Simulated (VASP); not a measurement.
OSZICAR of a VASP run on BeTe:

### OSZICAR
```
...
DAV:   1    -0.438459397932E+02   -0.33496E+00   -0.51103E+00   558   0.927E+00    0.117E+00
DAV:   2    -0.438700718187E+02   -0.24132E-01   -0.24818E-01   684   0.194E+00    0.450E-01
DAV:   3    -0.438710459793E+02   -0.97416E-03   -0.68609E-03   773   0.423E-01    0.360E-01
DAV:   4    -0.438724866784E+02   -0.14407E-02   -0.28217E-03   670   0.270E-01    0.147E-01
DAV:   5    -0.438730963058E+02   -0.60963E-03   -0.13432E-03   664   0.149E-01    0.961E-02
DAV:   6    -0.438731084042E+02   -0.12098E-04   -0.54547E-05   676   0.369E-02    0.986E-02
DAV:   7    -0.438731077193E+02    0.68484E-06   -0.24340E-06   461   0.933E-03
   2 F= -.43873108E+02 E0= -.43873108E+02  d E =-.362121E+00
       N       E                     dE             d eps       ncg     rms          rms(c)
DAV:   1    -0.440445396822E+02   -0.17143E+00   -0.27153E+01   558   0.215E+01    0.293E+00
DAV:   2    -0.441862453252E+02   -0.14171E+00   -0.13605E+00   684   0.446E+00    0.126E+00
DAV:   3    -0.441913864618E+02   -0.51411E-02   -0.37932E-02   773   0.100E+00    0.103E+00
DAV:   4    -0.441987202825E+02   -0.73338E-02   -0.13470E-02   670   0.607E-01    0.476E-01
DAV:   5    -0.442032110830E+02   -0.44908E-02   -0.90841E-03   711   0.402E-01    0.198E-01
DAV:   6    -0.442033270489E+02   -0.11597E-03   -0.76425E-04   684   0.126E-01    0.218E-01
DAV:   7    -0.442033195305E+02    0.75184E-05   -0.43625E-05   669   0.325E-02
   3 F= -.44203320E+02 E0= -.44203320E+02  d E =-.692333E+00
       N       E                     dE             d eps       ncg     rms          rms(c)
DAV:   1    -0.443388760366E+02   -0.13555E+00   -0.32352E+00   558   0.760E+00    0.100E+00
DAV:   2    -0.443501098095E+02   -0.11234E-01   -0.12546E-01   684   0.143E+00    0.367E-01
DAV:   3    -0.443512364396E+02   -0.11266E-02   -0.53965E-03   748   0.326E-01    0.319E-01
DAV:   4    -0.443519185754E+02   -0.68214E-03   -0.38844E-04   756   0.976E-02    0.192E-01
DAV:   5    -0.443525931346E+02   -0.67456E-03   -0.67328E-04   628   0.117E-01    0.356E-02
DAV:   6    -0.443526422883E+02   -0.49154E-04   -0.53855E-05   684   0.313E-02    0.364E-02
DAV:   7    -0.443526655402E+02   -0.23252E-04   -0.70673E-06   461   0.116E-02    0.217E-02
DAV:   8    -0.443527358508E+02   -0.70311E-04   -0.39066E-05   576   0.203E-02    0.102E-02
DAV:   9    -0.443527405010E+02   -0.46502E-05   -0.26597E-06   468   0.784E-03
   4 F= -.44352741E+02 E0= -.44352741E+02  d E =-.149421E+00
       N       E                     dE             d eps       ncg     rms          rms(c)
DAV:   1    -0.444526347276E+02   -0.99899E-01   -0.89041E+00   558   0.126E+01    0.169E+00
DAV:   2    -0.444815579761E+02   -0.28923E-01   -0.35438E-01   684   0.242E+00    0.561E-01
DAV:   3    -0.444834781462E+02   -0.19202E-02   -0.16031E-02   764   0.561E-01    0.463E-01
DAV:   4    -0.444845366097E+02   -0.10585E-02   -0.10180E-03   756   0.154E-01    0.287E-01
DAV:   5    -0.444855947406E+02   -0.10581E-02   -0.13584E-03   677   0.171E-01    0.672E-02
DAV:   6    -0.444856638672E+02   -0.69127E-04   -0.14355E-04   684   0.518E-02    0.485E-02
DAV:   7    -0.444856679638E+02   -0.40966E-05   -0.13253E-05   461   0.163E-02
   5 F= -.44485668E+02 E0= -.44485668E+02  d E =-.282348E+00
       N       E                     dE             d eps       ncg     rms          rms(c)
DAV:   1    -0.444905449523E+02   -0.48811E-02   -0.12708E+00   558   0.477E+00    0.645E-01
DAV:   2    -0.444947689658E+02   -0.42240E-02   -0.50577E-02   684   0.909E-01    0.210E-01
DAV:   3    -0.444949991006E+02   -0.23013E-03   -0.20873E-03   748   0.204E-01    0.176E-01
DAV:   4    -0.444951498010E+02   -0.15070E-03   -0.16338E-04   756   0.614E-02    0.105E-01
DAV:   5    -0.444952875654E+02   -0.13776E-03   -0.18526E-04   677   0.622E-02    0.200E-02
DAV:   6    -0.444952954037E+02   -0.78383E-05   -0.16373E-05   468   0.186E-02
   6 F= -.44495295E+02 E0= -.44495295E+02  d E =-.291976E+00
       N       E                     dE             d eps       ncg     rms          rms(c)
DAV:   1    -0.445216627562E+02   -0.26375E-01   -0.19478E+00   558   0.587E+00    0.964E-01
DAV:   2    -0.445299544042E+02   -0.82916E-02   -0.87894E-02   692   0.120E+00    0.240E-01
DAV:   3    -0.445302399123E+02   -0.28551E-03   -0.21086E-03   719   0.221E-01    0.194E-01
DAV:   4    -0.445305159336E+02   -0.27602E-03   -0.32277E-04   684   0.846E-02    0.859E-02
DAV:   5    -0.445306654353E+02   -0.14950E-03   -0.18078E-04   642   0.618E-02    0.231E-02
DAV:   6    -0.445306721371E+02   -0.67018E-05   -0.17679E-05   468   0.191E-02
   7 F= -.44530672E+02 E0= -.44530672E+02  d E =-.353767E-01
       N       E                     dE             d eps       ncg     rms          rms(c)
DAV:   1    -0.445327652178E+02   -0.20998E-02   -0.34714E-01   558   0.248E+00    0.416E-01
DAV:   2    -0.445342660167E+02   -0.15008E-02   -0.15814E-02   692   0.507E-01    0.929E-02
DAV:   3    -0.445343191374E+02   -0.53121E-04   -0.38174E-04   735   0.945E-02    0.745E-02
DAV:   4    -0.445343710298E+02   -0.51892E-04   -0.59308E-05   684   0.361E-02    0.321E-02
DAV:   5    -0.445343984197E+02   -0.27390E-04   -0.28449E-05   539   0.251E-02    0.909E-03
DAV:   6    -0.445344004175E+02   -0.19977E-05   -0.35306E-06   461   0.899E-03
   8 F= -.44534400E+02 E0= -.44534400E+02  d E =-.391050E-01
       N       E                     dE             d eps       ncg     rms          rms(c)
DAV:   1    -0.445482477318E+02   -0.13849E-01   -0.50140E-01   558   0.325E+00    0.361E-01
DAV:   2    -0.445491112812E+02   -0.86355E-03   -0.10834E-02   684   0.453E-01    0.122E-01
DAV:   3    -0.445491676604E+02   -0.56379E-04   -0.52193E-04   789   0.107E-01    0.887E-02
DAV:   4    -0.445492203228E+02   -0.52662E-04   -0.89585E-05   684   0.484E-02    0.387E-02
DAV:   5    -0.445492491815E+02   -0.28859E-04   -0.57185E-05   678   0.363E-02    0.113E-02
DAV:   6    -0.445492515404E+02   -0.23588E-05   -0.96058E-06   461   0.135E-02
   9 F= -.44549252E+02 E0= -.44549252E+02  d E =-.148511E-01
       N       E                     dE             d eps       ncg     rms          rms(c)
DAV:   1    -0.445513091492E+02   -0.20600E-02   -0.17205E-01   558   0.191E+00    0.220E-01
DAV:   2    -0.445516137312E+02   -0.30458E-03   -0.37272E-03   684   0.265E-01    0.701E-02
DAV:   3    -0.445516371295E+02   -0.23398E-04   -0.17731E-04   796   0.627E-02    0.507E-02
DAV:   4    -0.445516582170E+02   -0.21088E-04   -0.31831E-05   621   0.293E-02    0.210E-02
DAV:   5    -0.445516686907E+02   -0.10474E-04   -0.18519E-05   476   0.218E-02    0.536E-03
DAV:   6    -0.445516705102E+02   -0.18195E-05   -0.54765E-06   419   0.106E-02
  10 F= -.44551671E+02 E0= -.44551671E+02  d E =-.172701E-01
       N       E                     dE             d eps       ncg     rms          rms(c)
DAV:   1    -0.445555168459E+02   -0.38482E-02   -0.64169E-01   558   0.337E+00    0.464E-01
DAV:   2    -0.445578410783E+02   -0.23242E-02   -0.28610E-02   684   0.689E-01    0.149E-01
DAV:   3    -0.445577735846E+02    0.67494E-04   -0.74687E-04   741   0.146E-01    0.126E-01
DAV:   4    -0.445577855519E+02   -0.11967E-04   -0.22789E-04   708   0.748E-02    0.447E-02
DAV:   5    -0.445578059704E+02   -0.20419E-04   -0.67478E-05   670   0.328E-02    0.258E-02
DAV:   6    -0.445578062130E+02   -0.24256E-06   -0.15817E-06   468   0.740E-03
  11 F= -.44557806E+02 E0= -.44557806E+02  d E =-.613570E-02
       N       E                     dE             d eps       ncg     rms          rms(c)
DAV:   1    -0.445578787556E+02   -0.72785E-04   -0.22672E-02   558   0.634E-01    0.103E-01
DAV:   2    -0.445579663641E+02   -0.87609E-04   -0.10246E-03   684   0.130E-01    0.253E-02
DAV:   3    -0.445579675592E+02   -0.11951E-05   -0.24760E-05   565   0.281E-02    0.183E-02
DAV:   4    -0.445579743440E+02   -0.67848E-05   -0.12882E-05   468   0.184E-02
  12 F= -.44557974E+02 E0= -.44557974E+02  d E =-.630383E-02
       N       E                     dE             d eps       ncg     rms          rms(c)
DAV:   1    -0.445584598639E+02   -0.49230E-03   -0.45844E-01   558   0.278E+00    0.361E-01
DAV:   2    -0.445607441294E+02   -0.22843E-02   -0.25888E-02   692   0.626E-01    0.111E-01
DAV:   3    -0.445607069934E+02    0.37136E-04   -0.51033E-04   740   0.116E-01    0.930E-02
DAV:   4    -0.445606946348E+02    0.12359E-04   -0.94171E-05   684   0.461E-02    0.460E-02
DAV:   5    -0.445607023841E+02   -0.77493E-05   -0.34887E-05   612   0.251E-02
  13 F= -.44560702E+02 E0= -.44560702E+02  d E =-.272804E-02
       N       E                     dE             d eps       ncg     rms          rms(c)
DAV:   1    -0.445607042020E+02   -0.95672E-05   -0.46110E-05   677   0.285E-02    0.161E-02
DAV:   2    -0.445607051379E+02   -0.93585E-06   -0.33254E-06   405   0.858E-03    0.103E-02
DAV:   3    -0.445607074190E+02   -0.22811E-05   -0.17474E-06   398   0.655E-03    0.944E-04
DAV:   4    -0.445607080604E+02   -0.64134E-06   -0.75189E-07   349   0.390E-03
  14 F= -.44560708E+02 E0= -.44560708E+02  d E =-.273372E-02
       N       E                     dE             d eps       ncg     rms          rms(c)
DAV:   1    -0.445617683876E+02   -0.10610E-02   -0.11806E-01   558   0.142E+00    0.188E-01
DAV:   2    -0.445622241315E+02   -0.45574E-03   -0.53957E-03   692   0.285E-01    0.641E-02
DAV:   3    -0.445622168234E+02    0.73081E-05   -0.14176E-04   694   0.589E-02    0.502E-02
DAV:   4    -0.445622155755E+02    0.12480E-05   -0.19666E-05   492   0.222E-02
  15 F= -.44562216E+02 E0= -.44562216E+02  d E =-.150752E-02
```

Question: Which electronic solver shows in the log?

Answer: It is blocked Davidson (ALGO = Normal, or the opening steps of other solvers). The INCAR had ALGO = Normal.

Question: Can the final energy be trusted as converged?

Answer: The run converged. It stopped with EDIFF = 1E-5, NELM = 100, NSW = 50 and EDIFFG = -0.03 after 15 ionic steps (PBE GGA, plane waves, VASP's PBE PAW potentials (set 64)).

The cell is a thin slab with vacuum, built from BeTe (zinc blende): (110) face.
